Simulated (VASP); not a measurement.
# ScSiGeSb with r2SCAN-L: from relaxation to properties

Aim: relax ScSiGeSb, then compute properties on the relaxed cell. The steps: rough relaxation of the start cell, relaxing cell and atoms (r2SCAN-L), second relaxation, density, ELF and potential (r2SCAN-L), band structure (r2SCAN-L), density of states (r2SCAN-L), optical spectrum (r2SCAN-L), volume scan with r2SCAN-L, fit for r2SCAN-L and vibrations at Γ (r2SCAN-L). The cell is invented: it takes the structure of a Materials Project entry for GeSb (space group 225 there), with some of its atoms replaced by other elements, volume scaled by an estimate. It may not be a known or stable phase. The atoms of the start are displaced at random from the sites of a R3m cell.

Program: VASP 6.6.1. Level of theory: r2SCAN-L; plane waves and PAW (Sb, Ge_d, Sc_sv, Si); invented cell. Results are calculated unless marked as measured.

This is a report of a sequence of runs, with most program output left out.

## 1. The structure

Before any relaxation, the start is as follows. The structure is triclinic, space group P1 (No. 1). The conventional cell has a = 3.858 Å, b = 3.858 Å, c = 6.682 Å, α = 73.22°, β = 73.22°, γ = 60.00°. Nearest to Sb lie 3 Ge at 2.69 to 2.75 Å and 3 Si at 2.71 to 2.77 Å. Nearest to Ge lie 3 Sb at 2.69 to 2.75 Å and 3 Sc at 2.73 to 2.74 Å. Sc has 3 Si at 2.71 to 2.72 Å and 3 Ge at 2.73 to 2.74 Å nearest. Nearest to Si lie 3 Sc at 2.71 to 2.72 Å and 3 Sb at 2.71 to 2.77 Å. It derives from GeSb. it takes the structure of a Materials Project entry for GeSb (space group 225 there), with some of its atoms replaced by other elements, volume scaled by an estimate. Farther neighbours are not listed.

## 2. Rough relaxation of the start cell

The start is only an estimate, so a cheap relaxation brings it near a minimum before any careful run.

INCAR

```
SYSTEM = ScSiGeSb
PREC = Normal
ENCUT = 410
EDIFF = 1E-05
NELM = 60
ISMEAR = 0
SIGMA = 0.05
LREAL = .FALSE.
ALGO = Normal
METAGGA = R2SCANL
LASPH = .TRUE.
NBANDS = 23
LORBIT = 11
LWAVE = .FALSE.
LCHARG = .FALSE.
KPAR = 2
IBRION = 2
NSW = 40
ISIF = 3
EDIFFG = -0.04
```

POSCAR

```
ScSiGeSb
1.0
    1.9289020000      1.1136520000      6.2997670000
   -1.9289020000      1.1136520000      6.2997670000
    0.0000000000     -2.2273040000      6.2997670000
Sb Ge Sc Si
1 1 1 1
Direct
    0.7453310000      0.7473080000      0.7565080000
    0.5029430000      0.5000380000      0.4950570000
    0.2523710000      0.2514230000      0.2469630000
    0.0022930000      0.0021780000     -0.0073530000
```

KPOINTS

```
Automatic mesh
0
Gamma
5 5 5
0 0 0
```

Potentials, in the order of the species: Sb, Ge_d, Sc_sv and Si (PBE family, release 64).

Launch:

```
$ mpirun -np 2 vasp_std
```

The job ended after 9.1 min (2 MPI ranks of Intel Xeon 6975P-C (Granite Rapids), shared host; peak memory 0.62 GiB).

The k-mesh is coarse for a metal. This relaxation is a rough one on cheap settings, only to bring the start near its minimum. The PAW data sets were made with PBE, which is usual practice but a small mismatch for other functionals. After so large a change of volume the plane waves of the start cell no longer fit, so the final stress carries a basis-set error.

The steps of the relaxation (22 of 26):

```
step  energy less that of the first step (eV)  largest force (eV/Å)  pressure (GPa)  volume (Å³)
   1                                   0.0000                1.0557            9.00        81.20
   2                                  -0.2746                0.2265           -4.29        95.27
   3                                  -0.3177                0.5853           -1.03        90.86
   5                                  -0.3924                0.2450           -1.52        90.45
   6                                  -0.4213                0.2825           -0.82        89.73
   7                                  -0.4290                0.9436            0.43        88.18
   8                                  -0.4421                0.8671           -0.41        88.83
   9                                  -0.4868                0.8486            1.49        87.20
  11                                  -0.5044                0.4077            2.24        85.98
  12                                  -0.5288                0.3663           -0.27        88.69
  13                                  -0.5313                0.3268            0.15        88.04
  14                                  -0.5527                0.3045            0.23        88.59
  15                                  -0.5580                0.3471            0.37        88.95
  16                                  -0.5613                0.1026           -0.68        89.96
  18                                  -0.5617                0.1259           -0.61        89.71
  19                                  -0.5631                0.1626            0.29        89.08
  20                                  -0.5637                0.0789           -0.04        89.28
  21                                  -0.5643                0.0456            0.04        89.20
  22                                  -0.5644                0.0337            0.20        89.15
  24                                  -0.5647                0.0514           -0.14        89.30
  25                                  -0.5647                0.0445           -0.09        89.31
  26                                  -0.5649                0.0293            0.09        89.22
```

```
     cell as run  before  after   change
           a (Å)   6.682  7.675  +14.9 %
           b (Å)   6.682  7.673  +14.8 %
           c (Å)   6.682  7.655  +14.6 %
           α (°)   33.56  28.33  -15.6 %
           β (°)   33.56  28.33  -15.6 %
           γ (°)   33.56  28.08  -16.3 %
volume (Å³/atom)   20.30  22.30   +9.9 %
```

The atoms that moved most (Å, as changes of fractional coordinates times the final cell):

```
atom      dx      dy      dz  length
 Sb1   0.003   0.022  -0.213   0.214
 Sc3   0.000  -0.002   0.107   0.107
 Ge2  -0.003  -0.008   0.057   0.057
 Si4   0.000  -0.013   0.050   0.051
```

The relaxed structure:

```
Sb Ge Sc Si
1.0
     1.86362    1.11290    7.36146
    -1.86035    1.11226    7.36074
     0.00109   -2.14396    7.34901
Sb Ge Sc Si
1 1 1 1
Direct
  0.74012 0.74025 0.73979
  0.50339 0.50223 0.50011
  0.25682 0.25605 0.25239
  0.00261 0.00241 0.99888
```

Numbers from this step:

```
electrons                       : 34
bands                           : 23
irreducible k-points            : 63
symmetry operations             : 1
free energy (TOTEN)             : -142.1421 eV
energy at zero smearing         : -142.1393 eV
Fermi energy                    : 6.264 eV
pressure                        : 0.08546 GPa
metallic                        : yes
SCF cycles over all ionic steps : 201
```

It ends with a largest force of 0.029 eV/Å and a pressure of 0.09 GPa.

## 3. Relaxing cell and atoms (r2SCAN-L)

Properties are meant for the cell that this level of theory prefers, so cell and atoms are relaxed first (ISIF = 3) until forces and stress are small; EDIFFG sets the threshold.

INCAR

```
SYSTEM = ScSiGeSb
PREC = Accurate
ENCUT = 410
EDIFF = 1E-06
NELM = 100
ISMEAR = 0
SIGMA = 0.05
LREAL = .FALSE.
ALGO = Normal
METAGGA = R2SCANL
LASPH = .TRUE.
NBANDS = 23
LORBIT = 11
LWAVE = .FALSE.
LCHARG = .FALSE.
KPAR = 2
IBRION = 2
NSW = 60
ISIF = 3
EDIFFG = -0.01
```

POSCAR

```
ScSiGeSb
1.0
    3.2565572800     -1.8619851900      0.0000000000
    3.2565572800      1.8619851900      0.0000000000
   -2.1166618400      0.0000000000      7.3569170000
Sb Ge Sc Si
1 1 1 1
Direct
    0.2598817220      0.2598817220      0.7798390850
    0.4972534200      0.4972534200      0.4942644780
    0.7436307420      0.7436307420      0.2347421140
    0.9975540680      0.9975540680      0.9960943240
```

KPOINTS

```
Automatic mesh
0
Gamma
8 8 4
0 0 0
```

The cell reached was symmetrised within 0.01 Å before this step, which raises the operations from 1 to 2, which the run then keeps.

Launch:

```
$ mpirun -np 2 vasp_std
```

It took 6.8 min on 2 MPI ranks; peak memory 0.65 GiB.

The run keeps the 2 symmetry operations of its start, so it cannot find a distortion of lower symmetry.

Relaxation path:

```
step  energy less that of the first step (eV)  largest force (eV/Å)  pressure (GPa)  volume (Å³)
   1                                   0.0000                0.1066           -0.67        89.22
   2                                  -0.0150                0.1235            0.48        88.00
   3                                  -0.0155                0.1606            0.70        87.77
   4                                  -0.0218                0.1337            0.03        88.60
   5                                  -0.0224                0.1231           -0.26        88.97
   6                                  -0.0243                0.0971           -0.13        88.69
   7                                  -0.0251                0.0719            0.02        88.42
   8                                  -0.0252                0.0620            0.09        88.32
   9                                  -0.0258                0.0436           -0.10        88.44
  10                                  -0.0258                0.0519           -0.15        88.47
  11                                  -0.0263                0.0395            0.06        88.17
  12                                  -0.0263                0.0376            0.09        88.12
  13                                  -0.0264                0.0084            0.00        88.21
```

```
     cell as run  before   after  change
           a (Å)   3.751   3.785  +0.9 %
           b (Å)   3.751   3.785  +0.9 %
           c (Å)   7.655   7.427  -3.0 %
           α (°)  103.89  104.66  +0.7 %
           β (°)  103.89  104.66  +0.7 %
           γ (°)   59.52   60.10  +1.0 %
volume (Å³/atom)   22.30   22.05  -1.1 %
```

The atoms that moved most (Å, as changes of fractional coordinates times the final cell):

```
atom      dx     dy      dz  length
 Sb1  -0.002  0.000  -0.044   0.044
 Sc3   0.007  0.000   0.019   0.020
 Ge2  -0.008  0.000   0.018   0.019
 Si4   0.003  0.000   0.007   0.008
```

Final coordinates:

```
Sb Ge Sc Si
1.0
     3.27619   -1.89531   -0.00958
     3.27619    1.89531   -0.00958
    -2.15066    0.00000    7.10902
Sb Ge Sc Si
1 1 1 1
Direct
  0.25749 0.25749 0.77371
  0.49690 0.49690 0.49673
  0.74561 0.74561 0.23741
  0.99832 0.99832 0.99709
```

This step gave:

```
irreducible k-points            : 78
symmetry operations             : 2
free energy (TOTEN)             : -141.7998 eV
energy at zero smearing         : -141.7981 eV
Fermi energy                    : 6.236 eV
pressure                        : -3.38e-5 GPa
SCF cycles over all ionic steps : 134
```

It ends with a largest force of 0.008 eV/Å and a pressure of 0.00 GPa.

## 4. Second relaxation

The basis stayed that of the start cell while the cell moved. A rerun from the cell reached resets it; the error of the finite cutoff stays.

INCAR is that of step 3.

POSCAR

```
ScSiGeSb
1.0
    3.2761936308     -1.8953062257     -0.0095785417
    3.2761936308      1.8953062257     -0.0095785417
   -2.1506552463      0.0000000000      7.1090175136
Sb Ge Sc Si
1 1 1 1
Direct
    0.2574906438      0.2574906438      0.7737107542
    0.4969023235      0.4969023235      0.4967285036
    0.7456058857      0.7456058857      0.2374122793
    0.9983210990      0.9983210990      0.9970884639
```

KPOINTS is that of step 3.

Launch:

```
$ mpirun -np 2 vasp_std
```

Run time: 2.7 min. Hardware: 2 MPI ranks; peak memory 0.61 GiB; 5.4 min of CPU time.

Little changed from the start: no atom moved by 0.005 Å and no cell edge by 0.1 %.

This step gave:

| Quantity | Value |
| --- | --- |
| free energy (TOTEN) | -141.7980 eV |
| energy at zero smearing | -141.7962 eV |
| Fermi energy | 6.231 eV |
| pressure | 0.001345 GPa |
| SCF cycles over all ionic steps | 61 |

It ends with a largest force of 0.008 eV/Å and a pressure of 0.00 GPa. The volume moved by only 0.04 %, so the volume is settled.

## 5. Density, ELF and potential (r2SCAN-L)

The relaxed cell gets a fresh self-consistent run, on a basis set for its own volume, to fix the density and to check the remaining stress.

Edit INCAR of step 4 so:

```diff
@@ -14,7 +14,5 @@
 LWAVE = .FALSE.
-LCHARG = .FALSE.
-KPAR = 2
-IBRION = 2
-NSW = 60
-ISIF = 3
-EDIFFG = -0.01
+LCHARG = .TRUE.
+ISIF = 2
+LELF = .TRUE.
+LVHAR = .TRUE.
```

POSCAR

```
ScSiGeSb
1.0
    3.2769584769     -1.8959029014     -0.0107727518
    3.2769584769      1.8959029014     -0.0107727518
   -2.1537484198      0.0000000000      7.1089407530
Sb Ge Sc Si
1 1 1 1
Direct
    0.2574195408      0.2574195408      0.7739207507
    0.4970675220      0.4970675220      0.4964593898
    0.7456061574      0.7456061574      0.2375156493
    0.9982267318      0.9982267318      0.9970442112
```

KPOINTS is that of step 4.

Launch:

```
$ mpirun -np 2 vasp_std
```

The job ended after 57 s (2 MPI ranks; peak memory 0.48 GiB).

Numbers from this step:

| Property | Result |
| --- | --- |
| SCF cycles | 22 |
| bands | 24 |
| energy at zero smearing | -141.7963 eV |
| pressure | -0.002233 GPa |

Valence electrons inside each PAW sphere by angular momentum. Sphere charges, by row:

```
atom  s (e)  p (e)  d (e)  tot (e)
 Sb1  1.255  1.233  0.079    2.568
 Ge2  1.172  1.095  9.979    12.25
 Sc3  2.184  6.112   1.01    9.305
 Si4  0.866  0.938      0    1.803
```

Electrostatic potential energy in the ac plane at fractional y = 0.257, with atoms of Sb within 0.2 Å of it. With pseudopotentials it is smooth inside the atoms' cores, unlike the true potential.

Ten even steps from '0' (-80 eV) to '9' (3 eV), each cell a mean:
```
99999999999888
99988889999999
98754468999999
86300036899999
73000026899999
62000037999999
62000258999999
75334689999999
98778899999999
99999999999999
99999998878999
99999987667899
99999987667999
99999987778999
99999999899999
99999999999999
99999999999999
99999999999999
99999999999999
99999999999999
99999999999999
99999999999988
89999999999888
89999999998878
```
Columns run along a (3.8 Å; values clipped at the 3rd and 97th percentile), rows up along c (7.4 Å). Atoms in or near the plane, at fractional coordinates: Sb at (0.26, 0.77).

ELF in the ac plane at fractional y = 0.257, with atoms of Sb within 0.2 Å of it. It is the smooth field of the valence electrons, not physical close to the nuclei.

Ten even steps from '_' (0.11) to '@' (0.83), each cell a mean:
```
%%##**==--::--==**%%%%%%%%%%
%%%%##**++++**####%%%%####%%
%%%%%%######%%%%%%##**++**##
%%@@%%%%##%%@@@@%%**==--==**
@@@@%%####%%@@@@%%==....--##
@@@@%%%%%%%%@@@@**::____==##
@@@@@@%%%%@@@@%%++..__..==%%
@@@@@@@@@@@@%%**==::::::++##
##%%%%%%%%##**++========++**
==++++++++==++++++++++++++==
::......::==++++++++++++++--
..______--==++++++++++++++--
______::==++++++++++++++++--
____..--++**++**********++--
____..==**##********##**==::
____..==++**########**++--..
____..::==++******++==--..__
........::::------::........
------::............::------
####**==::______..--++**####
@@%%##++::______--++##%%@@@@
@@@@%%++::____..==##%%@@@@@@
@@%%##==..____..++##@@@@@@@@
%%%%**--..__..::++%%%%%%%%%%
```
Columns run along a (3.8 Å), rows up along c (7.4 Å). Atoms in or near the plane, at fractional coordinates: Sb at (0.26, 0.77).

Valence density in the ac plane at fractional y = 0.257, with atoms of Sb within 0.2 Å of it. It is the smooth field of the valence electrons, not physical close to the nuclei.

Ten even steps from '_' (-0.3 e/Å³) to '@' (1.1 e/Å³), each cell a mean:
```
==----------------==========
======--------==============
==================----------
======--::--======----------
====::____::======--::::----
====..____::====--::::::----
====--::::======--::::::----
==============----::::::----
============----------------
------------------==--------
::::::::::----==++++++==----
::::::::::--==++%%%%**==----
::::::::----==##@@%%**==--::
::::::::----==**##**==----::
::::::::----========----::::
::::::::::------------::::::
::::::::::::--------::::::::
::::::::::::::::::::::::::::
::::::::::::::::::::::::::::
------::::::::::::::::------
------::::::::::::::------==
==----::::::::::::----======
====--::::::::::----========
==------::::::::----========
```
Columns run along a (3.8 Å), rows up along c (7.4 Å). Atoms in or near the plane, at fractional coordinates: Sb at (0.26, 0.77).

In this run the pressure is 0.00 GPa, small enough to go on.

## 6. Band structure (r2SCAN-L)

The mesh alone shows little of the dispersion and can miss band extrema, so KPOINTS_OPT adds a path through the symmetry points after the self-consistent cycle.

Edit INCAR of step 5 so:

```diff
@@ -11,8 +11,6 @@
 LASPH = .TRUE.
-NBANDS = 23
+NBANDS = 31
 LORBIT = 11
 LWAVE = .FALSE.
-LCHARG = .TRUE.
-ISIF = 2
-LELF = .TRUE.
-LVHAR = .TRUE.
+LCHARG = .FALSE.
+KPAR = 2
```

POSCAR is that of step 5.

KPOINTS is that of step 5.

KPOINTS_OPT

```
Line mode
16
Line-mode
Reciprocal
  0.00000000   0.00000000   0.00000000 GAMMA
 -0.50000000  -0.50000000   0.00000000 Y

 -0.50000000  -0.50000000   0.00000000 Y
 -0.52373839  -0.52373839   0.18358868 F

 -0.52373839  -0.52373839   0.18358868 F
 -0.50000000  -0.50000000   0.50000000 L

 -0.50000000  -0.50000000   0.50000000 L
 -0.68212906  -0.31787094   0.50000000 I

 -0.31787094   0.31787094   0.50000000 I1
  0.00000000   0.00000000   0.50000000 Z

  0.00000000   0.00000000   0.50000000 Z
 -0.47626161  -0.47626161   0.81641132 F1

 -0.50000000  -0.50000000   0.00000000 Y
 -0.65845520  -0.34154480   0.00000000 X1

 -0.34154480   0.34154480   0.00000000 X
  0.00000000   0.00000000   0.00000000 GAMMA

  0.00000000   0.00000000   0.00000000 GAMMA
 -0.50000000   0.00000000   0.00000000 N

 -0.50000000   0.00000000   0.50000000 M
  0.00000000   0.00000000   0.00000000 GAMMA
```

Launch:

```
$ mpirun -np 2 vasp_std
```

Wall time 2.2 min (2 MPI ranks); peak memory 0.71 GiB; 4.3 min of CPU time.

Within 0.02 Å the cell has space group R3m; at a tight tolerance a small distortion makes it Cm. Spin-orbit coupling is off here; with elements this heavy it splits and shifts levels by tenths of an eV or more.

Numbers from this step:

```yaml
scf_cycles: 31
bands: 31
pressure: 0.003702 GPa
```

The electronic bands at the labelled points (eV, zero at the Fermi level; # counts the bands kept):

```
          point     #4     #5     #6     #7     #8    #9   #10   #11
              Γ  -0.28  -0.27   0.07   0.41   0.41  1.78  1.78  2.81
0.47 of the way  -2.28  -1.35  -0.32   0.81   0.83  1.37  1.38  1.63
              Y  -2.40  -2.01  -1.87  -0.85  -0.23  0.72  2.27  2.79
0.47 of the way  -2.49  -2.02  -1.78  -0.85  -0.19  0.72  2.23  2.78
              F  -2.66  -2.04  -1.63  -0.77  -0.08  0.73  2.08  2.72
0.53 of the way  -3.18  -2.12  -1.68   0.03   0.36  0.80  1.65  1.86
              L  -3.34  -2.15  -1.75   0.51   0.74  0.87  1.31  1.36
0.47 of the way  -3.42  -3.02  -1.57  -0.99   0.03  1.15  1.97  2.61
              I  -3.79  -3.33  -1.42  -0.98  -0.66  1.35  2.11  2.54
     jump to I1  -3.79  -3.33  -1.42  -0.98  -0.66  1.35  2.11  2.54
0.53 of the way  -2.61  -2.37  -0.63  -0.56   0.72  1.58  1.93  2.14
              Z  -0.48  -0.48   1.04   1.05   1.75  1.81  1.81  2.09
0.47 of the way  -2.68  -1.17  -0.79   0.11   0.15  1.32  1.97  2.08
             F1  -2.66  -2.04  -1.63  -0.77  -0.08  0.73  2.08  2.72
      jump to Y  -2.40  -2.01  -1.87  -0.85  -0.23  0.72  2.27  2.79
0.47 of the way  -3.30  -2.63  -1.47  -0.77  -0.50  1.82  2.00  2.21
             X1  -3.83  -3.35  -1.49  -0.89  -0.76  1.47  2.03  2.53
      jump to X  -3.83  -3.35  -1.49  -0.89  -0.76  1.47  2.03  2.53
0.53 of the way  -2.80  -1.60  -0.59  -0.04   0.34  1.24  1.73  2.42
              Γ  -0.28  -0.27   0.07   0.41   0.41  1.78  1.78  2.81
0.47 of the way  -1.84  -1.33  -0.60   0.29   0.63  1.49  1.71  1.74
              N  -3.33  -2.13  -1.76   0.53   0.76  0.87  1.31  1.36
      jump to M  -2.40  -1.99  -1.88  -0.85  -0.21  0.73  2.25  2.78
0.47 of the way  -2.57  -1.49  -0.56   0.61   0.73  1.23  1.55  1.61
              Γ  -0.28  -0.27   0.07   0.41   0.41  1.78  1.78  2.81
```

Of the projections kept (Sb, Ge, Sc, Si), the largest for each band there; the rest of the weight can lie on other orbitals:

```
point       #4       #5       #6       #7       #8       #9      #10      #11
    Γ  Sc 0.48  Sc 0.48  Sc 0.48  Sb 0.47  Sb 0.47  Sc 0.97  Sc 0.97  Sc 0.45
    Y  Sb 0.36  Sb 0.57  Sc 0.41  Sc 0.48  Sc 0.55  Sc 0.76  Sb 0.43  Sc 0.99
    F  Sb 0.30  Sb 0.55  Sc 0.35  Sc 0.38  Sc 0.52  Sc 0.79  Sc 0.48  Sc 0.79
    L  Sc 0.31  Sb 0.49  Ge 0.48  Ge 0.29  Ge 0.60  Sc 0.89  Sc 0.58  Sc 0.74
    I  Sb 0.42  Sb 0.32  Ge 0.38  Ge 0.39  Sc 0.43  Sc 0.72  Sc 0.68  Sc 0.94
   I1  Sb 0.42  Sb 0.32  Ge 0.38  Ge 0.39  Sc 0.43  Sc 0.72  Sc 0.68  Sc 0.94
```

There is no gap at this level.

[end of part 1 of 2]

[Lines on the potential files, build, host, timing and source positions are cut from VASP's logs without a mark.]

[Logs are printed without paths, hosts, clocks, repeated set-up lines and the standing remarks that a program may print on its own settings, such as how far it seeks lower states.]

[Hosts, paths, dates, database ids (printed as entryN), source tags and the programs' standing remarks are cut or masked in the printed files.]

[A measured line is paired with the nearest computed mode of its activity, which favours agreement.]

[In band tables of VASP the shares of atoms and orbitals are scaled to a sum of 1 inside the atoms' spheres.]
